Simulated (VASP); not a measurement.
All values below come from PBEsol GGA, VASP's PBE PAW potentials (set 64) (plane waves; VASP 6.6.1).

VASP input:

File POSCAR:
```
VN
1
    0.0000000000     2.0027354572     2.0027354572
    2.0027354572    -0.0000000000     2.0027354572
    2.0027354572     2.0027354572     0.0000000000
V N
1 1
Direct
  0.0000000000   0.0000000000   0.0000000000
  0.5000000000   0.5000000000   0.5000000000
```

INCAR:
```
ALGO=Normal
EDIFF=1E-6
EDIFFG=-0.02
ENCUT=620
GGA=PS
IBRION=2
ISIF=3
ISMEAR=1
LASPH=T
LCHARG=F
LMAXMIX=4
LREAL=F
LWAVE=F
NELM=100
NSW=40
PREC=Accurate
PSTRESS=200
SIGMA=0.1
SYSTEM=VN
```

KPOINTS:
```
Automatic
0
Gamma
16 16 16
```

POTCAR, in this order: V_sv N (PBE.64 set). Program: vasp_std.

Output

OUTCAR:
```
 ion  position               nearest neighbor table
   1  0.000  0.000  0.000-   2 2.00   2 2.00   2 2.00   2 2.00   2 2.00   2 2.00
   2  0.500  0.500  0.500-   1 2.00   1 2.00   1 2.00   1 2.00   1 2.00   1 2.00
  LATTYP: Found a face centered cubic cell.
 ALAT       =     4.0054709144
 Subroutine PRICEL returns:
 Original cell was already a primitive cell.
 Subroutine GETGRP returns: Found 48 space group operations
The static configuration has the point symmetry O_h .
The dynamic configuration has the point symmetry O_h .
 Subroutine INISYM returns: Found 48 space group operations
 Subroutine IBZKPT returns following result:
 Found    145 irreducible k-points:

 Following reciprocal coordinates:
            Coordinates               Weight
  0.000000  0.000000  0.000000      1.000000
  0.062500  0.000000  0.000000      8.000000
  0.125000  0.000000  0.000000      8.000000
  0.187500  0.000000  0.000000      8.000000
  0.250000  0.000000  0.000000      8.000000
  0.312500  0.000000  0.000000      8.000000
  0.375000  0.000000  0.000000      8.000000
  0.437500  0.000000  0.000000      8.000000
  0.500000  0.000000  0.000000      4.000000
  0.062500  0.062500  0.000000      6.000000
  0.125000  0.062500  0.000000     24.000000
  0.187500  0.062500  0.000000     24.000000
  0.250000  0.062500  0.000000     24.000000
  0.312500  0.062500  0.000000     24.000000
  0.375000  0.062500  0.000000     24.000000
  0.437500  0.062500  0.000000     24.000000
  0.500000  0.062500  0.000000     24.000000
 -0.437500  0.062500  0.000000     24.000000
 -0.375000  0.062500  0.000000     24.000000
 -0.312500  0.062500  0.000000     24.000000
 -0.250000  0.062500  0.000000     24.000000
 -0.187500  0.062500  0.000000     24.000000
 -0.125000  0.062500  0.000000     24.000000
 -0.062500  0.062500  0.000000     12.000000
  0.125000  0.125000  0.000000      6.000000
  0.187500  0.125000  0.000000     24.000000
  0.250000  0.125000  0.000000     24.000000
  0.312500  0.125000  0.000000     24.000000
  0.375000  0.125000  0.000000     24.000000
  0.437500  0.125000  0.000000     24.000000
  0.500000  0.125000  0.000000     24.000000
 -0.437500  0.125000  0.000000     24.000000
 -0.375000  0.125000  0.000000     24.000000
 -0.312500  0.125000  0.000000     24.000000
 -0.250000  0.125000  0.000000     24.000000
 -0.187500  0.125000  0.000000     24.000000
 -0.125000  0.125000  0.000000     12.000000
  0.187500  0.187500  0.000000      6.000000
  0.250000  0.187500  0.000000     24.000000
  0.312500  0.187500  0.000000     24.000000
   k-points           NKPTS =    145   k-points in BZ     NKDIM =    145   number of bands    NBANDS=     13
   number of dos      NEDOS =    301   number of ions     NIONS =      2
   total plane-waves  NPLWV =  13824
   dimension x,y,z NGX =    24 NGY =   24 NGZ =   24
   dimension x,y,z NGXF=    48 NGYF=   48 NGZF=   48
   ions per type =               1   1
   PREC   = accura    normal or accurate (medium, high low for compatibility)
   ISTART =      0    job   : 0-new  1-cont  2-samecut
   ICHARG =      2    charge: 1-file 2-atom 10-const
   ISPIN  =      1    spin polarized calculation?
   LNONCOLLINEAR =      F non collinear calculations
   LSORBIT =      F    spin-orbit coupling
   INIWAV =      1    electr: 0-lowe 1-rand  2-diag
   ENCUT  =  620.0 eV  45.57 Ry    6.75 a.u.   5.75  5.75  5.75*2*pi/ulx,y,z
   NELM   =    100;   NELMIN=  2; NELMDL= -5     # of ELM steps
   EDIFF  = 0.1E-05   stopping-criterion for ELM
   LREAL  =      F    real-space projection
   NLSPLINE    = F    spline interpolate recip. space projectors
   LMAXMIX     =    4 max onsite mixed and CHGCAR
...
```

**OSZICAR**
```
       N       E                     dE             d eps       ncg     rms          rms(c)
DAV:   1     0.163197742411E+03    0.16320E+03   -0.11169E+04  3770   0.181E+03
DAV:   2    -0.173878085106E+02   -0.18059E+03   -0.17424E+03  4088   0.463E+02
DAV:   3    -0.255353634342E+02   -0.81476E+01   -0.80415E+01  4035   0.102E+02
DAV:   4    -0.256510306052E+02   -0.11567E+00   -0.11531E+00  4255   0.115E+01
DAV:   5    -0.256523661780E+02   -0.13356E-02   -0.13352E-02  4195   0.113E+00    0.364E+01
DAV:   6    -0.213849078603E+02    0.42675E+01   -0.29501E+01  4841   0.753E+01    0.917E+00
DAV:   7    -0.206362313552E+02    0.74868E+00   -0.63238E+00  4381   0.344E+01    0.118E+01
DAV:   8    -0.205688394896E+02    0.67392E-01   -0.91219E-01  3986   0.153E+01    0.312E+00
DAV:   9    -0.205127685291E+02    0.56071E-01   -0.15196E-01  4177   0.630E+00    0.377E-01
DAV:  10    -0.205127335410E+02    0.34988E-04   -0.83144E-03  3905   0.111E+00    0.288E-01
DAV:  11    -0.205125914835E+02    0.14206E-03   -0.38570E-04  3960   0.278E-01    0.410E-02
DAV:  12    -0.205125925241E+02   -0.10406E-05   -0.46834E-05  3985   0.597E-02    0.466E-02
DAV:  13    -0.205125878439E+02    0.46801E-05   -0.16239E-05  4150   0.377E-02    0.696E-03
DAV:  14    -0.205125878369E+02    0.70313E-08   -0.56382E-07  1900   0.109E-02
   1 F= -.18507099E+02 E0= -.18507086E+02  d E =-.185071E+02
```

### OUTCAR
```
------------------------ aborting loop because EDIFF is reached ----------------------------------------
  FORCE on cell =-STRESS in cart. coord.  units (eV):
  Direction    XX          YY          ZZ          XY          YZ          ZX
  --------------------------------------------------------------------------------------
  Total        1.9806567      1.9806567      1.9806567     -0.0000000     -0.0000000      0.0000000
  in kB      197.5236223    197.5236223    197.5236223     -0.0000000     -0.0000000      0.0000000
  external PRESSURE =      -2.4763777 kB  Pullay stress =     200.0000000 kB
  volume of cell :       16.07
      direct lattice vectors                 reciprocal lattice vectors
     0.000000000  2.002735457  2.002735457    -0.249658535  0.249658535  0.249658535
     2.002735457  0.000000000  2.002735457     0.249658535 -0.249658535  0.249658535
     2.002735457  2.002735457  0.000000000     0.249658535  0.249658535 -0.249658535
  FREE ENERGIE OF THE ION-ELECTRON SYSTEM (eV)
  ---------------------------------------------------
  free  energy   TOTEN  =       -20.5125878369 eV

  energy  without entropy=      -20.5125481209  energy(sigma->0) =      -20.51257460
  enthalpy is  TOTEN    =       -18.5070993675 eV   P V=        2.0054884694

 reached required accuracy - stopping structural energy minimisation
```
(Selected blocks of OUTCAR.)

The compound is VN in the rock salt structure, which distorts at low temperature. It was relaxed first under an external pressure of 20 GPa. The run is not spin-polarised, so no magnetic state was tried. VASP warned that the highest band is occupied, so more bands are needed.
